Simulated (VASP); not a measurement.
These are PBE GGA, VASP's PBE PAW potentials (set 64) (plane waves; VASP 6.6.1) values and carry that method's errors.

Input for VASP

### KPOINTS
```
Automatic mesh
0
Gamma
5 5 7
0 0 0
```

### INCAR
```
# general
SYSTEM  = TiO2
PREC    = Accurate
ENCUT   = 480
LREAL   = .FALSE.
LASPH   = .TRUE.

# electronic loop
EDIFF   = 1E-6
NELM    = 100
ALGO    = Normal
LMAXMIX = 4

# smearing
ISMEAR  = 0
SIGMA   = 0.05

# functional
GGA     = PE

# ions
IBRION  = 2
NSW     = 60
ISIF    = 3
EDIFFG  = -0.02

# output
LWAVE   = .FALSE.
LCHARG  = .FALSE.
```

**POSCAR**
```
TiO2
1.0
  4.6515876263   0.0000000000   0.0000000000
  0.0000000000   4.6515876263   0.0000000000
  0.0000000000   0.0000000000   2.9737939893
Ti O
2 4
Direct
  0.5000000000   0.5000000000   1.0000000000
  0.0000000000   1.0000000000   0.5000000000
  0.6955320418   0.6955320418   0.5000000000
  0.3044679582   0.3044679582   0.5000000000
  0.8044679582   0.1955320418   1.0000000000
  0.1955320418   0.8044679582   0.0000000000
```

POTCAR, in this order: Ti O (PBE.64 set). Program: vasp_std.

The run wrote:

File OSZICAR:
```
       N       E                     dE             d eps       ncg     rms          rms(c)
DAV:   1     0.356449704695E+03    0.35645E+03   -0.13607E+04   960   0.148E+03
DAV:   2    -0.443460900990E+01   -0.36088E+03   -0.34992E+03  1252   0.363E+02
DAV:   3    -0.685464791609E+02   -0.64112E+02   -0.63448E+02  1288   0.177E+02
DAV:   4    -0.710226076368E+02   -0.24761E+01   -0.24725E+01  1144   0.399E+01
DAV:   5    -0.711061837885E+02   -0.83576E-01   -0.83526E-01  1208   0.734E+00    0.426E+01
DAV:   6    -0.543394405789E+02    0.16767E+02   -0.12256E+02  1300   0.743E+01    0.146E+01
DAV:   7    -0.535203809632E+02    0.81906E+00   -0.22815E+01  1388   0.397E+01    0.132E+01
DAV:   8    -0.533488070039E+02    0.17157E+00   -0.11324E+01  1092   0.274E+01    0.763E+00
DAV:   9    -0.528101291544E+02    0.53868E+00   -0.36500E+00  1168   0.165E+01    0.460E-01
DAV:  10    -0.528252616424E+02   -0.15132E-01   -0.16611E-01  1180   0.229E+00    0.392E-01
DAV:  11    -0.528320486696E+02   -0.67870E-02   -0.10080E-01  1468   0.218E+00    0.740E-01
DAV:  12    -0.528240413395E+02    0.80073E-02   -0.63216E-02  1412   0.190E+00    0.947E-02
DAV:  13    -0.528240130197E+02    0.28320E-04   -0.10566E-03  1128   0.247E-01    0.330E-02
DAV:  14    -0.528240002116E+02    0.12808E-04   -0.13499E-04  1500   0.799E-02    0.943E-03
DAV:  15    -0.528239983916E+02    0.18199E-05   -0.49259E-06  1092   0.207E-02    0.830E-04
DAV:  16    -0.528239983720E+02    0.19622E-07   -0.95590E-08   624   0.259E-03
   1 F= -.52823998E+02 E0= -.52823998E+02  d E =-.528240E+02
       N       E                     dE             d eps       ncg     rms          rms(c)
DAV:   1    -0.528248959868E+02   -0.89760E-03   -0.61805E-02   968   0.214E+00    0.184E-01
DAV:   2    -0.528245757857E+02    0.32020E-03   -0.17703E-03  1084   0.397E-01    0.111E-01
DAV:   3    -0.528243887387E+02    0.18705E-03   -0.36180E-04  1108   0.181E-01    0.387E-02
DAV:   4    -0.528243807220E+02    0.80167E-05   -0.12943E-04  1316   0.928E-02    0.143E-02
DAV:   5    -0.528243789914E+02    0.17307E-05   -0.18347E-05  1216   0.305E-02    0.736E-03
DAV:   6    -0.528243787264E+02    0.26494E-06   -0.23247E-06   812   0.151E-02
   2 F= -.52824379E+02 E0= -.52824379E+02  d E =-.380354E-03
```

File OUTCAR:
```
------------------------ aborting loop because EDIFF is reached ----------------------------------------
  FORCE on cell =-STRESS in cart. coord.  units (eV):
  Direction    XX          YY          ZZ          XY          YZ          ZX
  --------------------------------------------------------------------------------------
  Total        0.0304406      0.0304406     -0.0384756      0.0000000      0.0000000      0.0000000
  in kB        0.7572770      0.7572770     -0.9571649      0.0000000      0.0000000      0.0000000
  external PRESSURE =       0.1857964 kB  Pullay stress =       0.0000000 kB
  volume of cell :       64.40
      direct lattice vectors                 reciprocal lattice vectors
     4.657005385 -0.000000000  0.000000000     0.214730265  0.000000000  0.000000000
    -0.000000000  4.657005385  0.000000000     0.000000000  0.214730265  0.000000000
     0.000000000  0.000000000  2.969587253     0.000000000  0.000000000  0.336747135
 POSITION                                       TOTAL-FORCE (eV/Angst)
 -----------------------------------------------------------------------------------
      2.32850      2.32850      2.96959         0.000000     -0.000000     -0.000000
     -0.00000      0.00000      1.48479         0.000000     -0.000000     -0.000000
      3.23859      3.23859      1.48479        -0.001850     -0.001850     -0.000000
      1.41842      1.41842      1.48479         0.001850      0.001850      0.000000
      3.74692      0.91009      2.96959         0.001850     -0.001850     -0.000000
      0.91009      3.74692      2.96959        -0.001850      0.001850     -0.000000
 -----------------------------------------------------------------------------------
    total drift:                                0.000000     -0.000000      0.000000
  FREE ENERGIE OF THE ION-ELECTRON SYSTEM (eV)
  ---------------------------------------------------
  free  energy   TOTEN  =       -52.8243787264 eV

  energy  without entropy=      -52.8243787264  energy(sigma->0) =      -52.82437873

 reached required accuracy - stopping structural energy minimisation
```
(Selected blocks of OUTCAR.)

**CONTCAR**
```
TiO2
   1.00000000000000
     4.6570053852869338   -0.0000000000000000    0.0000000000000000
    -0.0000000000000000    4.6570053852869338    0.0000000000000000
     0.0000000000000000    0.0000000000000000    2.9695872528870999
  Ti              O
     2     4
Direct
     0.5000000000000000    0.5000000000000000    1.0000000000000000
     0.0000000000000000    0.0000000000000000    0.5000000000000000
     0.6954231827626908    0.6954231827626908    0.5000000000000000
     0.3045768172373092    0.3045768172373092    0.5000000000000000
     0.8045768172373092    0.1954231827626908    1.0000000000000000
     0.1954231827626908    0.8045768172373092    1.0000000000000000
```

OUTCAR:
```
 val. band max:        1.6045575558   @ k =   0.0000   0.0000   0.0000

 cond. band min:       3.2550916201   @ k =   0.0000   0.0000   0.0000


 Fermi energy:         1.8353137241

 k-point     1 :       0.0000    0.0000    0.0000
  band No.  band energies     occupation
      1     -16.4468      2.00000
      2     -15.3049      2.00000
      3     -14.7815      2.00000
      4     -14.7815      2.00000
      5      -3.9944      2.00000
      6      -3.5631      2.00000
      7      -3.0749      2.00000
      8      -2.0768      2.00000
      9      -2.0768      2.00000
     10      -0.8772      2.00000
     11      -0.8772      2.00000
     12      -0.2501      2.00000
     13       0.9976      2.00000
     14       1.2349      2.00000
     15       1.2349      2.00000
     16       1.6046      2.00000
     17       3.2551      0.00000
     18       3.5327      0.00000
     19       3.7996      0.00000
     20       3.8601      0.00000

 k-point     2 :       0.2000    0.0000    0.0000
  band No.  band energies     occupation
      1     -16.3276      2.00000
      2     -15.3486      2.00000
      3     -14.8737      2.00000
      4     -14.8137      2.00000
      5      -3.7575      2.00000
      6      -3.4205      2.00000
      7      -2.8270      2.00000
      8      -2.0620      2.00000
      9      -2.0525      2.00000
     10      -1.0970      2.00000
     11      -0.9488      2.00000
     12      -0.2268      2.00000
     13       0.5567      2.00000
     14       0.7553      2.00000
     15       0.9463      2.00000
     16       1.4788      2.00000
     17       3.4557      0.00000
     18       3.7814      0.00000
     19       4.0014      0.00000
     20       4.0652      0.00000

 k-point     3 :       0.4000    0.0000    0.0000
  band No.  band energies     occupation
      1     -16.0056      2.00000
      2     -15.6020      2.00000
      3     -14.9451      2.00000
      4     -14.8892      2.00000
      5      -3.3118      2.00000
...
```

The structure comes from a computed database's TiO2 entry (P4_2/mnm); how it stands against other phases isn't given here. This run relaxes it. Symmetry was kept, so distortions that lower it aren't found. The start is the result of an earlier pass.
